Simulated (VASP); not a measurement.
OSZICAR of a VASP run on Mg$_{2}$Sn (antifluorite):

OSZICAR:
```
       N       E                     dE             d eps       ncg     rms          rms(c)
DAV:   1     0.606155251785E+02    0.60616E+02   -0.76241E+03   260   0.128E+03
DAV:   2    -0.292913204575E+02   -0.89907E+02   -0.87352E+02   275   0.292E+02
DAV:   3    -0.360654524474E+02   -0.67741E+01   -0.67501E+01   330   0.833E+01
DAV:   4    -0.362336875379E+02   -0.16824E+00   -0.16821E+00   300   0.149E+01
DAV:   5    -0.362417371322E+02   -0.80496E-02   -0.80493E-02   365   0.295E+00    0.463E+00
DAV:   6    -0.338544742858E+02    0.23873E+01   -0.99099E-01   285   0.142E+01    0.221E+00
DAV:   7    -0.332735008951E+02    0.58097E+00   -0.68346E-01   310   0.785E+00    0.489E-01
DAV:   8    -0.337937727970E+02   -0.52027E+00   -0.39939E-01   265   0.654E+00    0.641E-01
DAV:   9    -0.337651464005E+02    0.28626E-01   -0.55360E-02   280   0.265E+00    0.240E-01
DAV:  10    -0.337726639712E+02   -0.75176E-02   -0.24797E-02   260   0.156E+00    0.891E-02
DAV:  11    -0.337692822202E+02    0.33818E-02   -0.79822E-03   260   0.119E+00    0.675E-02
DAV:  12    -0.337695601705E+02   -0.27795E-03   -0.17982E-03   270   0.473E-01    0.518E-02
DAV:  13    -0.337694137849E+02    0.14639E-03   -0.87346E-05   320   0.687E-02    0.615E-02
DAV:  14    -0.337691999127E+02    0.21387E-03   -0.12004E-04   260   0.139E-01    0.634E-02
DAV:  15    -0.337691318049E+02    0.68108E-04   -0.46914E-05   270   0.974E-02    0.101E-01
DAV:  16    -0.337692637792E+02   -0.13197E-03   -0.38455E-04   310   0.316E-01    0.143E-01
DAV:  17    -0.337691278952E+02    0.13588E-03   -0.76898E-05   260   0.961E-02    0.106E-01
DAV:  18    -0.337691823970E+02   -0.54502E-04   -0.47318E-05   290   0.103E-01    0.357E-02
DAV:  19    -0.337691696882E+02    0.12709E-04   -0.32876E-06   280   0.209E-02    0.147E-02
DAV:  20    -0.337691793026E+02   -0.96144E-05   -0.90066E-07   210   0.136E-02    0.449E-03
DAV:  21    -0.337691758284E+02    0.34742E-05   -0.77044E-07   185   0.960E-03    0.215E-04
DAV:  22    -0.337691786114E+02   -0.27830E-05   -0.64522E-08   145   0.285E-03    0.622E-04
DAV:  23    -0.337691779532E+02    0.65825E-06   -0.90614E-09   135   0.138E-03
   1 F= -.33769178E+02 E0= -.33769178E+02  d E =-.337692E+02
```

### Question
Which electronic solver shows in the log?

### Answer
It is blocked Davidson (ALGO = Normal, or the opening steps of other solvers). The INCAR had ALGO = Normal.

### Question
Can the final energy be trusted as converged?

### Answer
Self-consistency was reached. It stopped with EDIFF = 1E-6, NELM = 100, NSW = 60 and EDIFFG = -0.02 after 1 ionic step (r2SCAN meta-GGA, plane waves, VASP's PBE PAW potentials (set 64)).

The compound is Mg2Sn in the antifluorite structure. It was relaxed first. The start is the result of an earlier pass.
